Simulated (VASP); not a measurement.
OSZICAR of a VASP run on NaF:

**OSZICAR**
```
       N       E                     dE             d eps       ncg     rms          rms(c)
DAV:   1     0.922560834496E+03    0.92256E+03   -0.41228E+04  1416   0.146E+03
DAV:   2     0.642745433292E+02   -0.85829E+03   -0.83539E+03  1454   0.429E+02
DAV:   3    -0.534080879093E+02   -0.11768E+03   -0.11715E+03  1346   0.180E+02
DAV:   4    -0.570915109096E+02   -0.36834E+01   -0.36684E+01  1448   0.367E+01
DAV:   5    -0.571897539796E+02   -0.98243E-01   -0.98154E-01  1366   0.561E+00    0.136E+01
DAV:   6    -0.507948790868E+02    0.63949E+01   -0.26028E+01  1920   0.247E+01    0.475E+00
DAV:   7    -0.505675720879E+02    0.22731E+00   -0.85055E-01  1726   0.605E+00    0.309E+00
DAV:   8    -0.502624904636E+02    0.30508E+00   -0.32754E-01  1718   0.950E+00    0.507E-01
DAV:   9    -0.502192065459E+02    0.43284E-01   -0.16603E-01  1744   0.336E+00    0.357E-01
DAV:  10    -0.501939507693E+02    0.25256E-01   -0.49156E-02  1742   0.204E+00    0.299E-01
DAV:  11    -0.501868500044E+02    0.71008E-02   -0.24589E-02  1628   0.140E+00    0.117E-01
DAV:  12    -0.501869211807E+02   -0.71176E-04   -0.84213E-03  1794   0.975E-01    0.119E-01
DAV:  13    -0.501862749279E+02    0.64625E-03   -0.44650E-03  1522   0.496E-01    0.504E-02
DAV:  14    -0.501878487771E+02   -0.15738E-02   -0.10480E-03  1406   0.231E-01    0.317E-02
DAV:  15    -0.501887797829E+02   -0.93101E-03   -0.15779E-04  1470   0.106E-01    0.135E-02
DAV:  16    -0.501895741553E+02   -0.79437E-03   -0.11485E-04  1016   0.707E-02    0.928E-03
DAV:  17    -0.501896983900E+02   -0.12423E-03   -0.25728E-05   954   0.363E-02    0.487E-03
DAV:  18    -0.501898351098E+02   -0.13672E-03   -0.20458E-05   932   0.431E-02    0.433E-03
DAV:  19    -0.501898816578E+02   -0.46548E-04   -0.85241E-06   818   0.256E-02    0.331E-03
DAV:  20    -0.501899245895E+02   -0.42932E-04   -0.31727E-06   822   0.140E-02    0.169E-03
DAV:  21    -0.501899834086E+02   -0.58819E-04   -0.41517E-06   840   0.121E-02    0.201E-03
DAV:  22    -0.501899930014E+02   -0.95929E-05   -0.75409E-07   832   0.107E-02
   1 F= -.50189993E+02 E0= -.50189993E+02  d E =-.501900E+02
       N       E                     dE             d eps       ncg     rms          rms(c)
DAV:   1    -0.501971079358E+02   -0.71245E-02   -0.54009E+00  1260   0.120E+01    0.293E-01
DAV:   2    -0.502105161320E+02   -0.13408E-01   -0.13919E-01  1282   0.200E+00    0.127E-01
DAV:   3    -0.502105120781E+02    0.40539E-05   -0.24540E-03  1408   0.317E-01    0.929E-02
DAV:   4    -0.502103619123E+02    0.15017E-03   -0.35868E-04  1300   0.193E-01    0.341E-02
DAV:   5    -0.502103814326E+02   -0.19520E-04   -0.24937E-04  1418   0.992E-02    0.122E-02
DAV:   6    -0.502104005159E+02   -0.19083E-04   -0.46208E-05  1000   0.559E-02    0.782E-03
DAV:   7    -0.502104088046E+02   -0.82887E-05   -0.11553E-05   892   0.350E-02
   2 F= -.50210409E+02 E0= -.50210409E+02  d E =-.204158E-01
       N       E                     dE             d eps       ncg     rms          rms(c)
DAV:   1    -0.501095665839E+02    0.10083E+00   -0.48806E+01  1232   0.366E+01    0.913E-01
DAV:   2    -0.502458422312E+02   -0.13628E+00   -0.14211E+00  1258   0.637E+00    0.421E-01
DAV:   3    -0.502458603654E+02   -0.18134E-04   -0.29291E-02  1460   0.120E+00    0.304E-01
DAV:   4    -0.502443767942E+02    0.14836E-02   -0.42488E-03  1442   0.671E-01    0.130E-01
DAV:   5    -0.502443628776E+02    0.13917E-04   -0.17183E-03  1486   0.314E-01    0.562E-02
DAV:   6    -0.502444677393E+02   -0.10486E-03   -0.50115E-04  1542   0.283E-01    0.208E-02
DAV:   7    -0.502445286117E+02   -0.60872E-04   -0.29179E-04  1406   0.112E-01    0.223E-02
DAV:   8    -0.502445883692E+02   -0.59757E-04   -0.22430E-04   968   0.140E-01    0.284E-02
DAV:   9    -0.502446436046E+02   -0.55235E-04   -0.10840E-04  1066   0.131E-01    0.720E-03
DAV:  10    -0.502446977052E+02   -0.54101E-04   -0.52851E-05  1198   0.514E-02    0.592E-03
DAV:  11    -0.502447213163E+02   -0.23611E-04   -0.79823E-06   818   0.269E-02    0.320E-03
DAV:  12    -0.502447422838E+02   -0.20967E-04   -0.60952E-06   824   0.159E-02    0.123E-03
DAV:  13    -0.502447534117E+02   -0.11128E-04   -0.21785E-06   816   0.111E-02    0.124E-03
DAV:  14    -0.502447623629E+02   -0.89512E-05   -0.12677E-06   788   0.101E-02
   3 F= -.50244762E+02 E0= -.50244762E+02  d E =-.547694E-01
       N       E                     dE             d eps       ncg     rms          rms(c)
DAV:   1    -0.502343831239E+02    0.10370E-01   -0.48629E+00  1250   0.114E+01    0.284E-01
DAV:   2    -0.502468763889E+02   -0.12493E-01   -0.13001E-01  1308   0.191E+00    0.126E-01
DAV:   3    -0.502468550976E+02    0.21291E-04   -0.22274E-03  1394   0.308E-01    0.921E-02
DAV:   4    -0.502467040579E+02    0.15104E-03   -0.32776E-04  1306   0.197E-01    0.339E-02
DAV:   5    -0.502467204847E+02   -0.16427E-04   -0.23945E-04  1448   0.979E-02    0.110E-02
DAV:   6    -0.502467377040E+02   -0.17219E-04   -0.40314E-05   966   0.586E-02    0.783E-03
DAV:   7    -0.502467437646E+02   -0.60606E-05   -0.15454E-05   948   0.335E-02
   4 F= -.50246744E+02 E0= -.50246744E+02  d E =-.567508E-01
       N       E                     dE             d eps       ncg     rms          rms(c)
DAV:   1    -0.502454306562E+02    0.13070E-02   -0.18427E+00  1200   0.673E+00    0.157E-01
DAV:   2    -0.502494029192E+02   -0.39723E-02   -0.42205E-02  1278   0.109E+00    0.723E-02
DAV:   3    -0.502493293621E+02    0.73557E-04   -0.56188E-04  1404   0.168E-01    0.536E-02
DAV:   4    -0.502491501563E+02    0.17921E-03   -0.19839E-04  1076   0.179E-01    0.164E-02
DAV:   5    -0.502491125248E+02    0.37632E-04   -0.15946E-04  1574   0.107E-01    0.825E-03
DAV:   6    -0.502490964469E+02    0.16078E-04   -0.23455E-05   978   0.550E-02    0.350E-03
DAV:   7    -0.502490790846E+02    0.17362E-04   -0.20763E-05   988   0.700E-02    0.257E-03
DAV:   8    -0.502490821743E+02   -0.30897E-05   -0.16358E-05   824   0.348E-02
   5 F= -.50249082E+02 E0= -.50249082E+02  d E =-.233841E-02
       N       E                     dE             d eps       ncg     rms          rms(c)
DAV:   1    -0.502485276286E+02    0.55146E-03   -0.46142E-01  1200   0.338E+00    0.812E-02
DAV:   2    -0.502495238270E+02   -0.99620E-03   -0.10709E-02  1214   0.544E-01    0.354E-02
DAV:   3    -0.502495040880E+02    0.19739E-04   -0.14525E-04  1324   0.841E-02    0.264E-02
DAV:   4    -0.502494502859E+02    0.53802E-04   -0.54969E-05  1006   0.952E-02    0.747E-03
DAV:   5    -0.502494392252E+02    0.11061E-04   -0.35517E-05  1068   0.556E-02    0.394E-03
DAV:   6    -0.502494359056E+02    0.33196E-05   -0.11651E-05   898   0.341E-02
   6 F= -.50249436E+02 E0= -.50249436E+02  d E =-.269214E-02
       N       E                     dE             d eps       ncg     rms          rms(c)
DAV:   1    -0.502494014613E+02    0.37764E-04   -0.20067E-02  1204   0.709E-01    0.175E-02
DAV:   2    -0.502494464594E+02   -0.44998E-04   -0.47779E-04  1254   0.115E-01    0.765E-03
DAV:   3    -0.502494458489E+02    0.61046E-06   -0.54290E-06   850   0.184E-02    0.553E-03
DAV:   4    -0.502494445458E+02    0.13031E-05   -0.56659E-06   800   0.296E-02
   7 F= -.50249445E+02 E0= -.50249445E+02  d E =-.270078E-02
       N       E                     dE             d eps       ncg     rms          rms(c)
DAV:   1    -0.502487614310E+02    0.68442E-03   -0.41931E-01  1200   0.352E+00    0.964E-02
DAV:   2    -0.502499527746E+02   -0.11913E-02   -0.12642E-02  1316   0.608E-01    0.416E-02
DAV:   3    -0.502499471890E+02    0.55856E-05   -0.16565E-04  1364   0.849E-02    0.303E-02
DAV:   4    -0.502499217707E+02    0.25418E-04   -0.34651E-05  1044   0.693E-02    0.905E-03
DAV:   5    -0.502499227673E+02   -0.99660E-06   -0.34926E-05  1222   0.358E-02
   8 F= -.50249923E+02 E0= -.50249923E+02  d E =-.478222E-03
```

**Question.** Which electronic solver shows in the log?

**Answer.** It is blocked Davidson (ALGO = Normal, or the opening steps of other solvers). The INCAR had ALGO = Normal.

**Question.** Can the final energy be trusted as converged?

**Answer.** The run converged. It stopped with EDIFF = 1E-5, NELM = 100, NSW = 50 and EDIFFG = -0.03 after 8 ionic steps (PBE GGA, plane waves, VASP's PBE PAW potentials (set 64)).

The cell is a thin slab with vacuum, built from NaF (rock salt): (110) face.
